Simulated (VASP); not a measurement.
Calculation: PW91 GGA, VASP's PBE PAW potentials (set 64) (plane waves; VASP).

VASP input:

INCAR:
```
SIGMA = 0.05
SYSTEM = Ga
LREAL = .FALSE.   # projection in real space or not
LASPH = .TRUE.   # aspherical one-centre terms
NELM = 100   # most electronic steps
ICHARG = 11
PREC = Accurate
LORBIT = 11   # lm-projected
LCHARG = .FALSE.
ALGO = Normal   # blocked Davidson
LWAVE = .FALSE.
LMAXMIX = 4   # l cut-off of mixed one-centre charges
EDIFF = 1E-7
GGA = 91
ISMEAR = 0
ENCUT = 520
```

**POSCAR**
```
Ga
1.0
  2.2599454302  -3.8800507930   0.0000000000
  2.2599454302   3.8800507930   0.0000000000
  0.0000000000   0.0000000000   4.6335015031
Ga
4
Cartesian
  2.2599454302   2.6718580526   4.2523574208
  2.2599454302   1.2081927404   1.9356066693
  2.2599454302  -1.2081927404   2.6978948338
  2.2599454302  -2.6718580526   0.3811440823
```

KPOINTS:
```
k-points along high-symmetry lines
8
Line-mode
Reciprocal
  0.000000   0.000000   0.000000 ! GAMMA
 -0.500000   0.500000   0.000000 ! Y

 -0.500000   0.500000   0.000000 ! Y
 -0.337048   0.662952   0.000000 ! C_0

  0.337048   0.337048   0.000000 ! SIGMA_0
  0.000000   0.000000   0.000000 ! GAMMA

  0.000000   0.000000   0.000000 ! GAMMA
  0.000000   0.000000   0.500000 ! Z

  0.000000   0.000000   0.500000 ! Z
  0.337048   0.337048   0.500000 ! A_0

 -0.337048   0.662952   0.500000 ! E_0
 -0.500000   0.500000   0.500000 ! T

 -0.500000   0.500000   0.500000 ! T
 -0.500000   0.500000   0.000000 ! Y

  0.000000   0.000000   0.000000 ! GAMMA
 -0.000000   0.500000   0.000000 ! S

 -0.000000   0.500000   0.000000 ! S
 -0.000000   0.500000   0.500000 ! R

 -0.000000   0.500000   0.500000 ! R
  0.000000   0.000000   0.500000 ! Z

  0.000000   0.000000   0.500000 ! Z
 -0.500000   0.500000   0.500000 ! T
```

POTCAR, in this order: Ga_d (PBE.64 set). Program: vasp_std. Read from the step before: CHGCAR.

The run wrote:

### OSZICAR
```
       N       E                     dE             d eps       ncg     rms          rms(c)
DAV:   1     0.359326239606E+03    0.35933E+03   -0.26430E+04  5500   0.315E+03
DAV:   2     0.317780722807E+02   -0.32755E+03   -0.32238E+03  5631   0.574E+02
DAV:   3    -0.861079454553E+01   -0.40389E+02   -0.39857E+02  6177   0.153E+02
DAV:   4    -0.984682311999E+01   -0.12360E+01   -0.12060E+01  6244   0.301E+01
DAV:   5    -0.987341923597E+01   -0.26596E-01   -0.26564E-01  6608   0.442E+00
DAV:   6    -0.987481464314E+01   -0.13954E-02   -0.13954E-02  7973   0.920E-01
DAV:   7    -0.987482778363E+01   -0.13140E-04   -0.13141E-04  6816   0.892E-02
DAV:   8    -0.987482824432E+01   -0.46069E-06   -0.46006E-06  7954   0.161E-02
DAV:   9    -0.987482824903E+01   -0.47039E-08   -0.49910E-08  4285   0.174E-03
   1 F= -.98748282E+01 E0= -.98742660E+01  d E =-.112457E-02
```

OUTCAR:
```
 val. band max:        4.4976303846   @ k =   0.0000   0.0000   0.3571

 cond. band min:       4.5554767982   @ k =   0.0000   0.0000   0.4286



 k-point     1 :       0.0000    0.0000    0.0000
  band No.  band energies     occupation
      1     -10.4745      2.00000
      2     -10.4611      2.00000
      3     -10.4283      2.00000
      4     -10.4180      2.00000
      5     -10.4119      2.00000
      6     -10.3801      2.00000
      7     -10.3247      2.00000
      8     -10.2818      2.00000
      9     -10.2484      2.00000
     10     -10.2351      2.00000
     11     -10.2314      2.00000
     12     -10.2277      2.00000
     13     -10.2108      2.00000
     14     -10.1868      2.00000
     15     -10.1573      2.00000
     16     -10.1101      2.00000
     17     -10.0660      2.00000
     18     -10.0621      2.00000
     19     -10.0302      2.00000
     20      -9.9639      2.00000
     21      -6.1100      2.00000
     22       0.3169      2.00000
     23       0.8823      2.00000
     24       3.0353      2.00000
     25       3.1375      2.00000
     26       3.9708      2.00000
     27       5.5379      0.00000
     28       5.6855      0.00000
     29       5.8747      0.00000
     30       9.5758      0.00000
     31       9.8290      0.00000

 k-point     2 :      -0.0714    0.0714    0.0000
  band No.  band energies     occupation
      1     -10.4770      2.00000
      2     -10.4593      2.00000
      3     -10.4258      2.00000
      4     -10.4232      2.00000
      5     -10.4105      2.00000
      6     -10.3820      2.00000
      7     -10.3291      2.00000
      8     -10.2847      2.00000
      9     -10.2622      2.00000
     10     -10.2539      2.00000
     11     -10.2110      2.00000
     12     -10.2068      2.00000
     13     -10.2060      2.00000
     14     -10.1876      2.00000
     15     -10.1515      2.00000
     16     -10.1136      2.00000
     17     -10.0662      2.00000
     18     -10.0632      2.00000
...
```

The density is held fixed in this step, so its total energy and stress have no physical meaning.

The crystal is Ga in the alpha structure, a metal: the "val. band max" and "cond. band min" in the output are only the highest filled and lowest empty states at the sampled k-points, not the edges of a real gap. It was relaxed first.
